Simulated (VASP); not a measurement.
Wanted: the native input for a VASP 6.6.1 run.

```yaml
Task: single point
Functional: LDA
Potentials_or_basis: VASP PAW LDA potentials, release 64 (Tc_pv, S)
Cutoff: 520 eV
k_mesh: 6 × 6 × 6
Occupations: gaussian, width 0.05 eV
Spin: collinear spin, ferromagnetic start
Starting_moments: "[0.5, 0.0, 0.0] μB"
Fixed_moment: 4 μB
Hubbard_terms: Tc d U = 6 eV
Further_INCAR_settings: ALGO = Normal; EDIFF = 1e-06
```

The structure of TcS2 lies in POSCAR:

```
TcS2
1.0
    1.8329162900      1.0582347200      5.5415962700
   -1.8329162900      1.0582347200      5.5415962700
    0.0000000000     -2.1164694300      5.5415962700
Tc S
1 2
Direct
    0.0000000000      0.0000000000      0.0000000000
    0.2520000000      0.2520000000      0.2520000000
    0.7480000000      0.7480000000      0.7480000000
```

The cell was built by a generator and needn't be a form met in nature.

The input as run:

INCAR

```
ALGO     = Normal         # electronic algorithm
EDIFF    = 1E-6           # SCF threshold, eV
ENCUT    = 520            # plane-wave cutoff, eV
ISIF     = 2              # what is computed and relaxed
ISMEAR   = 0              # smearing method
ISPIN    = 2              # spin polarisation
LASPH    = T              # aspherical terms in the spheres
LCHARG   = F              # write CHGCAR
LDAU     = T              # DFT+U
LDAUJ    = 0 0          
LDAUL    = 2 -1           # shell
LDAUPRINT= 1            
LDAUTYPE = 2            
LDAUU    = 6 0            # U, eV
LMAXMIX  = 4              # l up to which the mixer works
LORBIT   = 11             # projections on sites
LREAL    = F              # projectors in reciprocal space
LWAVE    = F              # write WAVECAR
MAGMOM   = 0.5 0 0        # initial moments
NELM     = 100            # most SCF steps
NUPDOWN  = 4              # fixed moment
PREC     = Accurate       # precision mode
SIGMA    = 0.05           # smearing width, eV
```

KPOINTS

```
k-points
0
Gamma
  6 6 6
```

Potentials or basis: VASP PAW LDA potentials, release 64 (Tc_pv, S).

Launch:

```bash
$ cat potpaw_LDA.64/Tc_pv/POTCAR potpaw_LDA.64/S/POTCAR > POTCAR
$ mpirun -np 1 vasp_std > vasp.out
```

It gave:

```
Pressure                                              : -3.7 GPa
Largest force                                         : 0.145 eV/Å
Net moment                                            : 4.00 μB per cell
Site moments                                          : Tc +3.46; S +0.11 μB
Valence electrons inside the program's atomic spheres : Tc 11.59; S 3.65
```

Caveat: the moment is held away from its start; the total moment is fixed, so each spin has its own Fermi level.

It took 2.1 min on 1 thread of Intel(R) Xeon(R) Platinum 8375C CPU @ 2.90GHz (Ice Lake), on a shared host, peak memory 0.28 GiB.
